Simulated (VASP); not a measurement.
All values below come from PBE GGA, VASP's PBE PAW potentials (set 64) (plane waves; VASP).

VASP ran on this input.

**KPOINTS**
```
Automatic mesh
0
Gamma
4 6 1
0 0 0
```

### POSCAR
```
BeSe(110) slab
1
    5.1814118910     0.0000000000     0.0000000000
    0.0000000000     3.6638116301     0.0000000000
    0.0000000000     0.0000000000    26.1122867123
Be Se
6 6
Direct
  0.9432726434   0.0000000000   0.6587288952
  0.5162247996   0.5000000000   0.6081923612
  0.0144705794   0.0000000000   0.5341435413
  0.5144705794   0.5000000000   0.4658564587
  0.0162247996   0.0000000000   0.3918076388
  0.4432726434   0.5000000000   0.3412711048
  0.2648922233   0.0000000000   0.6051278053
  0.7488447589   0.5000000000   0.6805088521
  0.2622949954   0.0000000000   0.4641126677
  0.7622949954   0.5000000000   0.5358873323
  0.2488447589   0.0000000000   0.3194911479
  0.7648922233   0.5000000000   0.3948721947
```

INCAR:
```
# general
SYSTEM  = BeSe(110) slab
PREC    = Normal
ENCUT   = 400
LREAL   = .FALSE.
LASPH   = .TRUE.

# electronic loop
EDIFF   = 1E-6
NELM    = 100
NELMIN  = 4
ALGO    = Normal
LMAXMIX = 4

# smearing
ISMEAR  = 0
SIGMA   = 0.05

# functional
GGA     = PE

# output
LWAVE   = .FALSE.
LCHARG  = .FALSE.
LORBIT  = 11
LVHAR   = .TRUE.

# other
LDIPOL  = .TRUE.
IDIPOL  = 3
DIPOL   = 0.5 0.5 0.5
```

POTCAR, in this order: Be Se (PBE.64 set). Program: vasp_std. Read from the step before: WAVECAR.

Task: Estimate the energy per atom (σ→0).

Result: 
| Item | Result |
|---|---|
| energy per atom (σ→0) | -4.332 eV/atom |

OSZICAR:
```
       N       E                     dE             d eps       ncg     rms          rms(c)
DAV:   1    -0.519863202795E+02   -0.51986E+02   -0.41980E-05   885   0.414E-02    0.975E-03
DAV:   2    -0.519863174555E+02    0.28240E-05   -0.65669E-06   753   0.164E-02    0.369E-03
DAV:   3    -0.519863159633E+02    0.14922E-05   -0.36961E-06   723   0.124E-02    0.146E-03
DAV:   4    -0.519863160408E+02   -0.77469E-07   -0.17797E-06   640   0.595E-03
   1 F= -.51986316E+02 E0= -.51986316E+02  d E =-.997947E-11
```

The cell is a thin slab with vacuum, built from BeSe (zinc blende): (110) face.
